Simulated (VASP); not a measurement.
A 62-atom supercell of MgO (rock salt) holds Mg vacancy with a neighbouring O vacancy in charge state -2. Its atoms are relaxed with PBE for each of two spin states, without spin polarisation (0 μB) and with the total moment held at 2 μB. The energies compared are single HSE06 calculations at these PBE geometries. Level of theory: HSE06 screened hybrid, VASP's PBE PAW potentials (set 64) (plane waves; VASP). Numerical set-up: PREC = Normal, LREAL = Auto, ISYM = 0, NELECT = 250.0, EDIFF = 1E-5, 400 eV cut-off, 1×1×1 Γ-centred mesh, Gaussian smearing of 0.050 eV, potentials Mg O.

The cell is charged, with a uniform compensating background. The supercell is sampled at Γ alone, which is coarse: total energies, pressure and levels can be off, energies of defects by several tenths of an eV.

**Question.** Which spin state lies lower, and by how much?

**Answer.** The state with 0 μB lies lower, by 2.40 eV.

The cell is a supercell with a defect, built from MgO (rock salt). The cell's shape comes from a PBE relaxation.
